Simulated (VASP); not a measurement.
Level of theory: PBE GGA, VASP's PBE PAW potentials (set 64) (plane waves; VASP).

VASP input:

**POSCAR**
```
WN
1.0
  0.0000000000   2.1787457756   2.1787457756
  2.1787457756   0.0000000000   2.1787457756
  2.1787457756   2.1787457756   0.0000000000
N W
1 1
Direct
  0.5000000000   0.5000000000   0.5000000000
  0.0000000000   0.0000000000   0.0000000000
```

**KPOINTS**
```
Automatic
0
Gamma
9 9 9
0 0 0
```

### INCAR
```
EDIFF  =  1E-6   ! SCF stop (eV)
LREAL  =  .FALSE.   ! projection in real space or not
LMAXMIX  =  6   ! l cut-off of mixed one-centre charges
LCHARG  =  .TRUE.
LWAVE  =  .FALSE.
SYSTEM  =  WN
LASPH  =  .TRUE.   ! aspherical one-centre terms
NELM  =  100   ! most electronic steps
ENCUT  =  500   ! plane-wave cut-off (eV)
PREC  =  Accurate
ALGO  =  Normal   ! blocked Davidson
SIGMA  =  0.05   ! width (eV)
ISMEAR  =  0   ! Gaussian
GGA  =  PE   ! PBE
```

POTCAR, in this order: N W_sv (PBE.64 set). Program: vasp_std.

What VASP printed:

**OUTCAR**
```
 ion  position               nearest neighbor table
   1  0.500  0.500  0.500-   2 2.18   2 2.18   2 2.18   2 2.18   2 2.18   2 2.18
   2  0.000  0.000  0.000-   1 2.18   1 2.18   1 2.18   1 2.18   1 2.18   1 2.18
  LATTYP: Found a face centered cubic cell.
 ALAT       =     4.3574915512
 Subroutine PRICEL returns:
 Original cell was already a primitive cell.
 Subroutine GETGRP returns: Found 48 space group operations
The static configuration has the point symmetry O_h .
The dynamic configuration has the point symmetry O_h .
 Subroutine INISYM returns: Found 48 space group operations
 Subroutine IBZKPT returns following result:
 Found     35 irreducible k-points:

 Following reciprocal coordinates:
            Coordinates               Weight
  0.000000  0.000000  0.000000      1.000000
  0.111111  0.000000  0.000000      8.000000
  0.222222  0.000000  0.000000      8.000000
  0.333333  0.000000  0.000000      8.000000
  0.444444  0.000000  0.000000      8.000000
  0.111111  0.111111  0.000000      6.000000
  0.222222  0.111111  0.000000     24.000000
  0.333333  0.111111  0.000000     24.000000
  0.444444  0.111111  0.000000     24.000000
 -0.444444  0.111111  0.000000     24.000000
 -0.333333  0.111111  0.000000     24.000000
 -0.222222  0.111111  0.000000     24.000000
 -0.111111  0.111111  0.000000     12.000000
  0.222222  0.222222  0.000000      6.000000
  0.333333  0.222222  0.000000     24.000000
  0.444444  0.222222  0.000000     24.000000
 -0.444444  0.222222  0.000000     24.000000
 -0.333333  0.222222  0.000000     24.000000
 -0.222222  0.222222  0.000000     12.000000
  0.333333  0.333333  0.000000      6.000000
  0.444444  0.333333  0.000000     24.000000
 -0.444444  0.333333  0.000000     24.000000
 -0.333333  0.333333  0.000000     12.000000
  0.444444  0.444444  0.000000      6.000000
...
```

### OSZICAR
```
       N       E                     dE             d eps       ncg     rms          rms(c)
DAV:   1     0.131470056498E+03    0.13147E+03   -0.10170E+04   910   0.155E+03
DAV:   2    -0.181731194438E+02   -0.14964E+03   -0.14658E+03  1088   0.406E+02
DAV:   3    -0.234481782932E+02   -0.52751E+01   -0.51555E+01  1108   0.729E+01
DAV:   4    -0.235057805953E+02   -0.57602E-01   -0.56824E-01  1030   0.782E+00
DAV:   5    -0.235066676970E+02   -0.88710E-03   -0.87575E-03  1063   0.700E-01    0.284E+01
DAV:   6    -0.207846260744E+02    0.27220E+01   -0.14909E+01  1070   0.352E+01    0.101E+01
DAV:   7    -0.206535209222E+02    0.13111E+00   -0.76772E-01   985   0.757E+00    0.722E+00
DAV:   8    -0.206248724493E+02    0.28648E-01   -0.10352E-01  1050   0.332E+00    0.916E-01
DAV:   9    -0.206231588420E+02    0.17136E-02   -0.52959E-03  1025   0.717E-01    0.171E-01
DAV:  10    -0.206230490077E+02    0.10983E-03   -0.63150E-04  1135   0.326E-01    0.534E-02
DAV:  11    -0.206230522326E+02   -0.32249E-05   -0.22053E-05  1055   0.519E-02    0.182E-02
DAV:  12    -0.206230516111E+02    0.62151E-06   -0.37241E-06   955   0.203E-02
   1 F= -.20623052E+02 E0= -.20621979E+02  d E =-.214450E-02
```

File OUTCAR:
```
------------------------ aborting loop because EDIFF is reached ----------------------------------------
  FORCE on cell =-STRESS in cart. coord.  units (eV):
  Direction    XX          YY          ZZ          XY          YZ          ZX
  --------------------------------------------------------------------------------------
  Total        0.0391386      0.0391386      0.0391386     -0.0000000      0.0000000      0.0000000
  in kB        3.0315590      3.0315590      3.0315590     -0.0000000      0.0000000      0.0000000
  external PRESSURE =       3.0315590 kB  Pullay stress =       0.0000000 kB
  volume of cell :       20.68
      direct lattice vectors                 reciprocal lattice vectors
     0.000000000  2.178745776  2.178745776    -0.229489831  0.229489831  0.229489831
     2.178745776  0.000000000  2.178745776     0.229489831 -0.229489831  0.229489831
     2.178745776  2.178745776  0.000000000     0.229489831  0.229489831 -0.229489831
 POSITION                                       TOTAL-FORCE (eV/Angst)
 -----------------------------------------------------------------------------------
      2.17875      2.17875      2.17875        -0.000000     -0.000000     -0.000000
      0.00000      0.00000      0.00000         0.000000      0.000000      0.000000
 -----------------------------------------------------------------------------------
    total drift:                                0.000000     -0.000000     -0.000000
  FREE ENERGIE OF THE ION-ELECTRON SYSTEM (eV)
  ---------------------------------------------------
  free  energy   TOTEN  =       -20.6230516111 eV

  energy  without entropy=      -20.6209071107  energy(sigma->0) =      -20.62197936
```
(Selected blocks of OUTCAR.)

The structure comes from a measured WN entry (Fm-3m) of the Crystallography Open Database, whose conditions weren't checked. It was relaxed first, which changed the volume by +17 %. The electron count is odd and the run is not spin-polarised, which forces a metal. VASP warned that the highest band is occupied, so more bands are needed.
